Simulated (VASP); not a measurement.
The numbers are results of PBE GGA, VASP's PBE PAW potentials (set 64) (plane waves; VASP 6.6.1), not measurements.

A VASP calculation is set up with these files.

### POSCAR
```
Ge, (111) planes slid
1.0
  4.0008100000   0.0000000000   0.0000000000
 -2.0004050000   3.4648030000   0.0000000000
  1.2502530000   0.7218340000  19.5998870000
Ge
12
direct
 -0.0000420000  -0.0000210000   0.0001000000
 -0.0521250000  -0.0260620000   0.1251000000
  0.5971810000   0.2985900000   0.1667670000
  0.5450970000   0.2725490000   0.2917670000
  0.1944030000   0.5972010000   0.3334330000
  0.1423190000   0.5711600000   0.4584330000
 -0.2083750000  -0.1041870000   0.5001000000
 -0.2604580000  -0.1302290000   0.6251000000
  0.3888470000   0.1944240000   0.6667670000
  0.3367640000   0.1683820000   0.7917670000
 -0.0139310000   0.4930350000   0.8334330000
 -0.0660140000   0.4669930000   0.9584330000
```

File KPOINTS:
```
kpoints
0
gamma
  6 6 1
```

**INCAR**
```
LWAVE = .TRUE.
LMAXMIX = 4   # l cut-off of mixed one-centre charges
LCHARG = .FALSE.
ISIF = 2   # forces and stress, cell fixed
NELMIN = 4
LREAL = Auto   # projection in real space or not
ALGO = Normal   # blocked Davidson
PREC = Normal
SIGMA = 0.05   # width (eV)
SYMPREC = 1E-4
ISMEAR = 0   # Gaussian
LASPH = .TRUE.   # aspherical one-centre terms
EDIFF = 1E-5   # SCF stop (eV)
GGA = PE
IBRION = 2
SYSTEM = Ge, (111) planes slid
NELM = 100   # most electronic steps
NSW = 0   # most ionic steps
EDIFFG = -0.03   # ionic stop
ENCUT = 400   # plane-wave cut-off (eV)
```

POTCAR, in this order: Ge (PBE.64 set). Program: vasp_std.

The resulting files:

File OSZICAR:
```
       N       E                     dE             d eps       ncg     rms          rms(c)
DAV:   1     0.158979711182E+03    0.15898E+03   -0.15428E+04   806   0.103E+03
DAV:   2    -0.384300446633E+02   -0.19741E+03   -0.19073E+03   992   0.163E+02
DAV:   3    -0.521378035754E+02   -0.13708E+02   -0.13451E+02  1028   0.442E+01
DAV:   4    -0.523966067669E+02   -0.25880E+00   -0.25641E+00   991   0.616E+00
DAV:   5    -0.524023459737E+02   -0.57392E-02   -0.57353E-02  1014   0.783E-01    0.763E+00
DAV:   6    -0.519936855163E+02    0.40866E+00   -0.21671E-01   967   0.190E+00    0.467E+00
DAV:   7    -0.518112728317E+02    0.18241E+00   -0.44949E-01   960   0.303E+00    0.404E-01
DAV:   8    -0.518140314331E+02   -0.27586E-02   -0.43663E-02   984   0.121E+00    0.253E-01
DAV:   9    -0.518170396812E+02   -0.30082E-02   -0.14784E-02   932   0.513E-01    0.593E-02
DAV:  10    -0.518172172508E+02   -0.17757E-03   -0.66605E-04   998   0.124E-01    0.417E-02
DAV:  11    -0.518172872878E+02   -0.70037E-04   -0.15016E-04  1007   0.659E-02    0.226E-02
DAV:  12    -0.518173383915E+02   -0.51104E-04   -0.12268E-04   925   0.491E-02    0.762E-03
DAV:  13    -0.518173430134E+02   -0.46219E-05   -0.98876E-06   641   0.175E-02
   1 F= -.51817343E+02 E0= -.51815594E+02  d E =-.349770E-02
```

File OUTCAR:
```
------------------------ aborting loop because EDIFF is reached ----------------------------------------
  FORCE on cell =-STRESS in cart. coord.  units (eV):
  Direction    XX          YY          ZZ          XY          YZ          ZX
  --------------------------------------------------------------------------------------
  Total        8.6600393     14.8867376      8.7571415     -5.3924795      0.7977261      1.3817025
  in kB       51.0681829     87.7869732     51.6407938    -31.7994084      4.7041846      8.1478889
  external PRESSURE =      63.4986499 kB  Pullay stress =       0.0000000 kB
  volume of cell :      271.69
      direct lattice vectors                 reciprocal lattice vectors
     4.000810000  0.000000000  0.000000000     0.249949385  0.144308349 -0.021258625
    -2.000405000  3.464803000  0.000000000     0.000000000  0.288616698 -0.010629314
     1.250253000  0.721834000 19.599887000     0.000000000  0.000000000  0.051020702
 POSITION                                       TOTAL-FORCE (eV/Angst)
 -----------------------------------------------------------------------------------
      2.00040      3.46480      0.00196         1.428329      0.824646      2.531805
      2.00040      3.46480      2.45195        -0.033841     -0.019538     -0.027979
      2.00041      1.15493      3.26861         0.041881      0.024180      0.011848
      2.00040      1.15494      5.71860        -0.020083     -0.011595     -0.016734
      0.00000      2.30987      6.53525         0.033260      0.019203      0.003477
     -0.00000      2.30987      8.98523        -0.011756     -0.006787      0.016811
      2.00040      3.46480      9.80190         0.011756      0.006787     -0.016811
      2.00041      3.46480     12.25189        -0.033260     -0.019203     -0.003477
      2.00040      1.15494     13.06856         0.020083      0.011595      0.016734
      2.00041      1.15493     15.51854        -0.041881     -0.024180     -0.011848
      4.00081      2.30987     16.33519         0.033841      0.019538      0.027979
      4.00081      2.30987     18.78518        -1.428329     -0.824646     -2.531805
 -----------------------------------------------------------------------------------
    total drift:                               -0.000404     -0.001059     -0.003544
  FREE ENERGIE OF THE ION-ELECTRON SYSTEM (eV)
  ---------------------------------------------------
  free  energy   TOTEN  =       -51.8173430134 eV

  energy  without entropy=      -51.8138453135  energy(sigma->0) =      -51.81559416
```
(Selected blocks of OUTCAR.)

The cell is a supercell, built from Ge (diamond).
